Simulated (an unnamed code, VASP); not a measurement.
# TiTeS: VASP beside the unnamed code, part 2 of 2

Wanted: the spread between two codes on one cell, functional and k mesh. The cell is taken from a series of runs on this material, whose earlier steps may have relaxed, scaled, displaced or heated it; both programs get it as it stands.

VASP 6.6.1 and the unnamed code.

So far: Starting point; VASP: zone-centre phonons, PBEsol.

### 3. The unnamed code: zone-centre phonons, PBEsol

Level of this step: the unnamed code beside VASP: Kohn-Sham DFT, plane waves, PBEsol (unnamed code).

The unnamed code runs on its PAW soft_1 files.

The same cell, functional, mesh and smearing now go to the unnamed code, which takes its cutoff from its data sets.

Contents of input.yaml:

```yaml
crystal:
  lattice:
    - [3.5213670935, 0.0, 0.0]
    - [-1.7606835467, 3.049593359, 0.0]
    - [0.0, 0.0, 30.0]
  atoms:
    - { symbol: Ti, position: [0.0, 0.0, 0.3395625317] }
    - { symbol: S, position: [0.3333333333, 0.6666666667, 0.3805884289] }
    - { symbol: Te, position: [0.6666666667, 0.3333333333, 0.2765157061] }
  periodic: [true, true, false]
kpoints:
  mp_grid: { grid: [18, 18, 1] }
hamiltonian:
  xc: pbesol
  pseudopotentials: { kind: paw, paw: { folder: soft_1 }, xc_functional: pbe }
scf:
  occupations: { method: methfessel_paxton, width: 0.2 }
output:
  eigenvalues: true
phonons:
  method: dfpt
```

On the command line:

```
> dft run input.yaml --threads 4 --pin off --max-ram 16384MiB --backend cpu --events-out ev --progress --plain --runs-dir out
```

Numbers of over 12 decimals in the logs are rounded to 6 here.

Log:

```text
Engine: dft, aarch64-unknown-linux-gnu
Pseudopotentials: kind: paw
Pseudopotential: Ti, paw, valence charge 12, recommended cutoff 420 eV (normal), soft_1/Ti.paw
Pseudopotential: S, paw, valence charge 6, recommended cutoff 420 eV (normal), soft_1/S.paw
Pseudopotential: Te, paw, valence charge 16, recommended cutoff 420 eV (normal), soft_1/Te.paw
Functional definition: PBEsol
  exchange = pbesol_x
  correlation = pbesol_c
Crystal: 3 atoms, lattice volume = 322.162 Å³
Basis set: ecut = 420 eV, 6239 PW (Γ), exchange–correlation on 48×48×432 points (8 copies of the dense FFT grid, shifted against one another)
Bands: 21, of which v1, the nominal top of the filled ones, is band 17 counted from 1 (16 counted from 0)
Symmetry: 6 space group operations
k-points: 91 of 324 (irreducible under 2 space group operations, time reversal used)
Non-local potential: Ti, projectors of the file, l = 0: 3, l = 1: 2, l = 2: 3, l = 3: 1
Non-local potential: S, projectors of the file, l = 0: 2, l = 1: 2, l = 2: 1
Non-local potential: Te, projectors of the file, l = 0: 2, l = 1: 2, l = 2: 2, l = 3: 1
PAW form: soft (Blöchl's): semilocal exchange-correlation on the pseudo side does not see the compensation charge
PAW frozen core: Ti, regenerated for the run's functional, and the local potential with it (the file was generated under x = pbe(κ = 0.804, μ = 0.219515), c = pbe(β = 0.066725))
PAW frozen core: S, regenerated for the run's functional, and the local potential with it (the file was generated under x = pbe(κ = 0.804, μ = 0.219515), c = pbe(β = 0.066725))
PAW frozen core: Te, regenerated for the run's functional, and the local potential with it (the file was generated under x = pbe(κ = 0.804, μ = 0.219515), c = pbe(β = 0.066725))
PAW one-centre angular grid: Ti, 590 points (default); XC on 64 Gauss nodes
PAW one-centre angular grid: S, 110 points (default); XC on 64 Gauss nodes
PAW one-centre angular grid: Te, 590 points (default); XC on 64 Gauss nodes
Initial density: superposition of atomic densities (neutral atoms: chi_scale 0, normalization atom)
Initial wavefunctions: pseudopotential atomic-orbital guess
Functional: x = pbesol(κ = 0.804, μ = 0.123457), c = pbesol(β = 0.046)
SCF iter   1: F=—  HF=-10264.169507 eV  |F-HF|=—  |Δ(HF+E_count)|=         —  Δρ=1.92e-2  dr2=3.23e0  ethr=3.10e-3  ⟨swp⟩=14.8  Hψ=16399  notcnv=0
preconditioner: auto → LDOS  [metal: Δε(μ)=0.050 eV  Ē_g=7.055 eV  σ=0.200 eV  W_gap=0.21  n_scr=16 (ndim 8)  ℏωp=8.3 eV  f_vac=0.754  D(μ)=1.43/eV (n_scr^D=8)  β→1.0]
SCF iter   2: F=—  HF=-10264.839343 eV  |F-HF|=—  |Δ(HF+E_count)|=   6.70e-1  S|Δr|=    0.00e0  Δρ=2.01e-2  dr2=1.11e1  ethr=3.10e-3  ⟨swp⟩=4.9  Hψ=5970  notcnv=0  recentre
SCF iter   3: F=—  HF=-10263.558832 eV  |F-HF|=—  |Δ(HF+E_count)|=    1.28e0  S|Δr|=    0.00e0  Δρ=5.69e-3  dr2=6.12e-1  ethr=3.10e-3  ⟨swp⟩=4.7  Hψ=5668  notcnv=0
SCF iter   4: F=—  HF=-10263.498747 eV  |F-HF|=—  |Δ(HF+E_count)|=   6.01e-2  S|Δr|=    0.00e0  Δρ=2.55e-3  dr2=2.98e-2  ethr=1.80e-3  ⟨swp⟩=2.0  Hψ=3085  notcnv=0
SCF iter   5: F=—  HF=-10263.497267 eV  |F-HF|=—  |Δ(HF+E_count)|=   1.48e-3  S|Δr|=    0.00e0  Δρ=7.06e-4  dr2=3.54e-3  ethr=8.76e-5  ⟨swp⟩=3.5  Hψ=4183  notcnv=0
SCF iter   6: F=—  HF=-10263.496555 eV  |F-HF|=—  |Δ(HF+E_count)|=   7.11e-4  S|Δr|=    0.00e0  Δρ=2.55e-4  dr2=2.14e-4  ethr=1.04e-5  ⟨swp⟩=3.0  Hψ=3852  notcnv=0
SCF iter   7: F=—  HF=-10263.496648 eV  |F-HF|=—  |Δ(HF+E_count)|=   9.32e-5  S|Δr|=    0.00e0  Δρ=1.07e-4  dr2=5.14e-5  ethr=6.31e-7  ⟨swp⟩=3.1  Hψ=4162  notcnv=0
SCF iter   8: F=—  HF=-10263.496640 eV  |F-HF|=—  |Δ(HF+E_count)|=   8.83e-6  S|Δr|=    0.00e0  Δρ=4.04e-5  dr2=7.32e-6  ethr=1.51e-7  ⟨swp⟩=3.3  Hψ=4230  notcnv=0
SCF iter   9: F=—  HF=-10263.496635 eV  |F-HF|=—  |Δ(HF+E_count)|=   4.85e-6  S|Δr|=    0.00e0  Δρ=8.00e-6  dr2=6.48e-7  ethr=2.15e-8  ⟨swp⟩=2.6  Hψ=4067  notcnv=0
SCF iter  10: F=—  HF=-10263.496698 eV  |F-HF|=—  |Δ(HF+E_count)|=   6.35e-5  S|Δr|=    0.00e0  Δρ=1.14e-6  dr2=1.25e-8  ethr=1.90e-9  ⟨swp⟩=3.3  Hψ=4015  notcnv=0
SCF iter  11: F=—  HF=-10263.496698 eV  |F-HF|=—  |Δ(HF+E_count)|=   1.63e-8  S|Δr|=    0.00e0  Δρ=2.34e-7  dr2=2.50e-10  ethr=3.68e-11  ⟨swp⟩=3.0  Hψ=3528  notcnv=0
SCF iter  12: F=—  HF=-10263.496698 eV  |F-HF|=—  |Δ(HF+E_count)|=   2.04e-9  S|Δr|=    0.00e0  Δρ=5.33e-8  dr2=1.33e-11  ethr=1.00e-12  ⟨swp⟩=3.7  Hψ=4517  notcnv=0
SCF iter  13: F=-10263.496698 eV  HF=-10263.496698 eV  |F-HF|=1.09e-11  |Δ(HF+E_count)|=  4.66e-10  S|Δr|=    0.00e0  Δρ=1.37e-8  dr2=2.58e-12  ethr=1.00e-12  ⟨swp⟩=14.3  Hψ=14422  notcnv=0
SCF 1 converged in 13 iterations: F = -10263.496698 eV  dr2 = 2.58e-12
  greatest PAW one-centre occupation: 0.998 electrons in one spin orbital (limit 2), on the Ti atom at site 0 (counted from 0), in its partial waves of l = 0
DFPT response loops at Γ: preconditioner auto → none (partly filled bands, converged f_vac=0.762); β = 0.50; Broyden in place of MSR1
SCF converged after 13 iterations
Stability not checked: this state was not tested for a lower state beside it, because cold or Methfessel-Paxton smearing, or corrected tetrahedra, fill the levels in a way that the test cannot read (fill_not_monotonic; see scf.lower_state_search)
Free energy (F): -10263.496698 eV
Harris-Foulkes:  -10263.496698 eV  (|F-HF|=1.09e-11)
Internal energy: -10263.498427 eV  (E = F + TS)
E sigma→0 (E₀):  -10263.497130 eV
Entropy (-TS):   0.001729 eV (0.576 meV/atom)
Fermi energy:    -4.876433 eV
--- Per-component energies (eV) ---
  E_band       = -934.163307
  E_kinetic    = 558.985481
  E_local      = -60826.271405  (includes V_loc(G=0)·N_el)
  E_nonlocal   = 164.786659
  E_hartree    = 30038.667886
  E_xc         = -325.319098
  E_vxc        = -330.126227  (∫ρ·V_xc dr)
  E_paw        = -6202.837297  (= ΣΔE_a)
  E_vpaw       = -578.873625  (= ΣTr[D̂ρ^β])
  E_aug_tail   = 0.000007  (compensation charges beyond the density's cutoff)
  E_ewald      = 26327.913194
  E_core_change = 0.576145  (= ΣΔE_core)
  E_smearing   = 0.001729  (= −TS)
  E_closure    = 0.000000  (closes the sum)
  Σ components = -10263.496698   (vs F -10263.496698, Δ=0.00e0)
--- Band table (eV; the first three rows and the last of 91) ---
  k-point 0: bands = [... 13 lower, -7.9578, -7.1166, -4.6376, -4.6376, -3.8520, -3.7948, -3.7948, -1.2604]
  k-point 1: bands = [... 13 lower, -7.9514, -7.0130, -4.8071, -4.7409, -4.1416, -3.7110, -3.5587, -1.5050]
  k-point 2: bands = [... 13 lower, -7.9347, -6.8249, -5.3676, -4.9574, -4.3277, -3.5587, -3.4332, -1.9564]
  k-point 90: bands = [... 13 lower, -8.4349, -8.1091, -7.3381, -6.9249, -4.3995, -3.7726, -3.5273, -2.4836]
--- Phonons (Γ-DFPT): 6 representative perturbations + reference, on 91 of 324 k-points (Σ response iterations 32) ---
  k mesh reduced under 2 symmetry operations, with k and −k counted as one. Each operation leaves every solved perturbation unchanged. A smaller set is not used because it would not reduce the number of displacements times k-points to solve
  ASR residual: 4.794e-5 → 0.000e0 eV/Å²; symmetrization residual: 1.699e-5 eV/Å²
  ASR residual per site (eV/Å²): 4.79e-5 2.13e-5 1.28e-5
  Γ frequencies (cm⁻¹): 0.00 0.00 0.00 121.22 121.22 205.36 265.90 265.90 367.73
  non-analytic LO–TO correction: not included (Born effective charges unavailable; polar crystals: no LO–TO splitting at Γ)
```

Run time: 3 min. Hardware: 4 threads of Arm Neoverse V1, shared host; peak memory 2.3 GiB.

### 4. Differences

Known differences besides the potentials themselves: the unnamed code cuts the interaction across the vacuum, VASP repeats the sheet without a dipole correction; the data sets hold 34 valence electrons in the unnamed code (on its PAW soft_1 files) and 24 in VASP; the cutoff is 420 eV in the unnamed code and 500 eV in VASP; the unnamed code makes its cores anew for this functional, VASP keeps those of its PBE data sets. Total energies have different zeros and are not compared.

The two programs side by side:

| quantity | unnamed code | VASP | difference |
| --- | --- | --- | --- |
| optical mode 1 to 2 (cm⁻¹) | 121.2 | 121.6 | -0.32 % |
| optical mode 3 (cm⁻¹) | 205.4 | 205.5 | -0.07 % |
| optical mode 4 to 5 (cm⁻¹) | 265.9 | 267.0 | -0.40 % |
| optical mode 6 (cm⁻¹) | 367.7 | 368.2 | -0.14 % |

Modes are paired by rising frequency, not by their patterns, so a pair may set unlike modes beside each other; they are those without the splitting of longitudinal modes. Where the cell holds vacuum, a pressure given here is an average over it and none of the material.

### 5. Results

```yaml
r_m_s_difference_of_the_optical_zone_centre_modes_each_program_s_sorted_by_frequency_zone_centre_phonons_pbesol: 0.69 cm⁻¹
```

What this shows: The r.m.s. difference of the optical zone-centre modes, each program's sorted by frequency is 0.69 cm⁻¹ (zone-centre phonons, PBEsol). The data sets hold unlike numbers of valence electrons (34 in the unnamed code and 24 in VASP), so part of the differences may come from the potentials. How closely two codes agree says nothing of how well the functional describes the real material.

[Lines on the potential files, build, host, timing and source positions are cut from VASP's logs without a mark.]

[Logs are printed without paths, hosts, clocks, repeated set-up lines and the standing remarks that a program may print on its own settings, such as how far it seeks lower states.]

[Hosts, paths, dates, database ids (printed as entryN), source tags and the programs' standing remarks are cut or masked in the printed files.]

[VASP runs that did not converge can be left out without a line of their own.]
